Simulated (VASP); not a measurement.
# BeGe (P4/mmm) in VASP: single point with PBE

Aim: the single point of BeGe with PBE.

All numbers are computed with VASP 6.6.1; they aren't measurements. Logs are shortened: lines on timing, memory, paths and dates and some standing lists are left out, and cuts for length are marked.

### 1 The crystal as given

The structure is tetragonal, space group P4/mmm (No. 123). The conventional cell has a = 2.599 Å, b = 2.599 Å, c = 3.372 Å, α = 90.00°, β = 90.00°, γ = 90.00°. Around Be (site symmetry 4/mmm) lie 8 Ge at 2.49 Å and 4 Be at 2.60 Å. Ge (site symmetry 4/mmm) has 8 Be at 2.49 Å and 4 Ge at 2.60 Å as nearest neighbours.

The cell was built by a generator and needn't be a form met in nature.

### 2 Single point, PBE

INCAR

```
ALGO = Normal
EDIFF = 1E-6
ENCUT = 520
GGA = PE
ISIF = 2
ISMEAR = 0
LASPH = T
LCHARG = F
LREAL = F
LWAVE = F
NBANDS = 15
NELM = 100
PREC = Accurate
SIGMA = 0.1
```

KPOINTS

```
k-points
0
Gamma
  8 8 6
```

POSCAR

```
BeGe
1.0
    2.5987900000      0.0000000000      0.0000000000
    0.0000000000      2.5987900000      0.0000000000
    0.0000000000      0.0000000000      3.3717900000
Be Ge
1 1
Direct
    0.0000000000      0.0000000000      0.0000000000
    0.5000000000      0.5000000000      0.5000000000
```

Potentials or basis: VASP PAW PBE potentials, release 64 (Be, Ge_d).

Started as:

```
> cat potpaw_PBE.64/Be/POTCAR potpaw_PBE.64/Ge_d/POTCAR > POTCAR
> mpirun -np 1 vasp_std > vasp.out
```

OUTCAR:

```text
EDIFF = 1E-6
   ENCUT = 520
   GGA = PE
   ISIF = 2
   ISMEAR = 0
   LASPH = T
   LREAL = F
   NELM = 100
   PREC = Accurate

 ion  position               nearest neighbor table
   1  0.000  0.000  0.000-   2 2.49   2 2.49   2 2.49   2 2.49   2 2.49   2 2.49   2 2.49   2 2.49

   2  0.500  0.500  0.500-   1 2.49   1 2.49   1 2.49   1 2.49   1 2.49   1 2.49   1 2.49   1 2.49

  LATTYP: Found a simple tetragonal cell.
 ALAT       =     2.5987900000
 C/A-ratio  =     1.2974461192

  Lattice vectors:

 A1 = (   2.5987900000,   0.0000000000,   0.0000000000)
 A2 = (   0.0000000000,   2.5987900000,   0.0000000000)
 A3 = (   0.0000000000,   0.0000000000,   3.3717900000)

Analysis of symmetry for initial positions (statically):
=====================================================================
 Subroutine PRICEL returns:
 Original cell was already a primitive cell.

 Routine SETGRP: Setting up the symmetry group for a
 simple tetragonal supercell.

 Subroutine GETGRP returns: Found 16 space group operations
 (whereof 16 operations were pure point group operations)
 out of a pool of 16 trial point group operations.

The static configuration has the point symmetry D_4h.

Analysis of symmetry for dynamics (positions and initial velocities):
=====================================================================
 Subroutine PRICEL returns:
 Original cell was already a primitive cell.

 Routine SETGRP: Setting up the symmetry group for a
 simple tetragonal supercell.

 Subroutine GETGRP returns: Found 16 space group operations
 (whereof 16 operations were pure point group operations)
 out of a pool of 16 trial point group operations.

The dynamic configuration has the point symmetry D_4h.

 Subroutine INISYM returns: Found 16 space group operations
 (whereof 16 operations are pure point group operations),
 and found     1 'primitive' translations

----------------------------------------------------------------------------------------

                                     Primitive cell

  volume of cell :      22.7721

  direct lattice vectors                    reciprocal lattice vectors
     2.598790000  0.000000000  0.000000000     0.384794462  0.000000000  0.000000000
     0.000000000  2.598790000  0.000000000     0.000000000  0.384794462  0.000000000
     0.000000000  0.000000000  3.371790000     0.000000000  0.000000000  0.296578375

  length of vectors
     2.598790000  2.598790000  3.371790000     0.384794462  0.384794462  0.296578375

  position of ions in fractional coordinates (direct lattice)
     0.000000000  0.000000000  0.000000000
     0.500000000  0.500000000  0.500000000

  ion indices of the primitive-cell ions
[... 85 lines left out ...]
   PSTRESS=    0.0 pullay stress
   NELECT =      16.0000    total number of electrons
   NUPDOWN=      -1.0000    fix difference up-down
   EMIN   =  10.00;   EMAX   =-10.00  energy-range for DOS
   EFERMI =   0.00;   METHOD = LEGACY
   ISMEAR =     0;   SIGMA  =   0.10  broadening in eV -4-tet -1-fermi 0-gaus
   EFERMI_NEDOS =   21; number of points for ismear=-14 and -15
   IALGO  =     38    algorithm
   IMIX   =      4    mixing-type and parameters
     AMIX     =   0.40;   BMIX     =  1.00
     AMIX_MAG =   1.60;   BMIX_MAG =  1.00
  volume/ion in A,a.u.               =      11.39        76.84
  Fermi-wavevector in a.u.,A,eV,Ry     =   1.455394  2.750296 28.819469  2.118171
  Thomas-Fermi vector in A             =   2.572434
   LORBIT       =      0    0 simple, 1 ext, 2 COOP (PROOUT), +10 PAW based schemes
   GGA     = PE    functional components
   LHFCALC =     F    Hartree Fock is set to
   AEXX    =    0.0000 exact exchange contribution
   IVDW    =     0    specifies the selected vdW correction
   LEPSILON=     F    determine dielectric tensor
   LRPA    =     F    only Hartree local field effects (RPA)
 non-spin polarized calculation
 Gauss-broadening in eV      SIGMA  =   0.10
  energy-cutoff  :      520.00
  volume of cell :       22.77
 maximum number of plane-waves:       644
 NGX is ok and might be reduce to    20
   NGX =  9   NGY =  9   NGZ = 13

 number of electron      16.0000020 magnetization

 Free energy of the ion-electron system (eV)
  ---------------------------------------------------
  ext. energy  EPLUGINS =         0.00000000
  ---------------------------------------------------
  free energy    TOTEN  =        -6.96241490 eV

  energy without entropy =       -6.95986690  energy(sigma->0) =       -6.96114090

 E-fermi :   9.2064     XC(G=0): -11.8742

 val. band max:        9.1998979707   @ k =   0.5000   0.5000   0.5000
 cond. band min:       9.2627640326   @ k =   0.5000   0.3750   0.3333
 fundamental gap:      0.0628660619
 Fermi energy:         9.2063861988

 k-point     1 :       0.0000    0.0000    0.0000
  band No.  band energies     occupation
      1     -16.0515      2.00000
      2     -15.8743      2.00000
      3     -15.7172      2.00000
      4     -15.7172      2.00000
      5     -15.7059      2.00000
      6      -5.6939      2.00000
      7       5.6721      2.00000
      8      10.0232      0.00000
      9      13.5298      0.00000
     10      13.5298      0.00000
     11      17.8426      0.00000
     12      20.2745      0.00000
     13      23.7092      0.00000
     14      23.9975      0.00000
[... 401 lines left out ...]
      2     -15.8471      2.00000
      3     -15.8266      2.00000
      4     -15.7255      2.00000
      5     -15.6733      2.00000
      6      -0.5682      2.00000
      7       1.3713      2.00000
      8       8.3995      2.00000
      9      10.1445      0.00000
     10      15.8234      0.00000
     11      16.5675      0.00000
     12      17.1547      0.00000
     13      17.4825      0.00000
     14      24.1024      0.00000
     15      25.1975      0.00000

 [... further k-points ...]
[... 5 lines left out ...]
  --------------------------------------------------------------------------------------
  -------------------------------------------------------------------------------------
  Total        3.5309864      3.5309864      2.2384496      0.0000000      0.0000000     -0.0000000
  in kB      248.4298277    248.4298277    157.4907360      0.0000000      0.0000000     -0.0000000
  external PRESSURE =     218.1167972 kB  Pullay stress =       0.0000000 kB

 VOLUME and BASIS-vectors are now :
 -----------------------------------------------------------------------------
  energy-cutoff  :      520.00
  volume of cell :       22.77
      direct lattice vectors                 reciprocal lattice vectors
     2.598790000  0.000000000  0.000000000     0.384794462  0.000000000  0.000000000
     0.000000000  2.598790000  0.000000000     0.000000000  0.384794462  0.000000000
     0.000000000  0.000000000  3.371790000     0.000000000  0.000000000  0.296578375

 POSITION                                       TOTAL-FORCE (eV/Angst)
 -----------------------------------------------------------------------------------
      0.00000      0.00000      0.00000         0.000000      0.000000      0.000000
      1.29940      1.29940      1.68589         0.000000      0.000000      0.000000
 -----------------------------------------------------------------------------------
    total drift:                               -0.000000      0.000000      0.000000

  FREE ENERGIE OF THE ION-ELECTRON SYSTEM (eV)
  ---------------------------------------------------
  free  energy   TOTEN  =        -6.9624148978 eV

  energy  without entropy=       -6.9598669016  energy(sigma->0) =       -6.96114090
```

OSZICAR:

```text
N       E                     dE             d eps       ncg     rms          rms(c)
DAV:   1     0.755169007352E+02    0.75517E+02   -0.77300E+03  1988   0.283E+03
DAV:   2     0.320960046532E+00   -0.75196E+02   -0.70440E+02  2031   0.434E+02
DAV:   3    -0.694233829324E+01   -0.72633E+01   -0.72193E+01  2136   0.786E+01
DAV:   4    -0.705093151149E+01   -0.10859E+00   -0.10858E+00  2199   0.111E+01
DAV:   5    -0.705209401579E+01   -0.11625E-02   -0.11625E-02  2129   0.125E+00    0.248E+00
DAV:   6    -0.698461703315E+01    0.67477E-01   -0.38311E-02  2439   0.419E+00    0.137E+00
DAV:   7    -0.696482743420E+01    0.19790E-01   -0.12289E-02  2492   0.136E+00    0.360E-01
DAV:   8    -0.696244302346E+01    0.23844E-02   -0.12893E-03  2248   0.586E-01    0.567E-02
DAV:   9    -0.696242321716E+01    0.19806E-04   -0.59418E-05  2115   0.676E-02    0.368E-02
DAV:  10    -0.696241521734E+01    0.79998E-05   -0.89422E-06  2276   0.607E-02    0.844E-03
DAV:  11    -0.696241489782E+01    0.31952E-06   -0.59518E-07  1614   0.804E-03
   1 F= -.69624149E+01 E0= -.69611409E+01  d E =-.254800E-02
```

stdout:

```text
POSCAR found type information on POSCAR BeGe
 POSCAR found :  2 types and       2 ions
 scaLAPACK will be used
 LDA part: xc-table for (Slater+PW92), standard interpolation
 POSCAR, INCAR and KPOINTS ok, starting setup
 FFT: planning ... GRIDC
 FFT: planning ... GRID_SOFT
 FFT: planning ... GRID
 WAVECAR not read
 entering main loop
```

Run time: 9 s. Hardware: 1 thread of Intel Xeon 6975P-C (Granite Rapids), shared host; peak memory 0.14 GiB.

What came out:

| Item | Value |
| --- | --- |
| Free energy | -6.9624 eV |
| Pressure | 21.8 GPa |
| Band gap on the k mesh | none (metal or under the smearing width) |

Caveat: so large a pressure means that the cell lies far from this level's equilibrium, or that cutoff or potentials fall short.
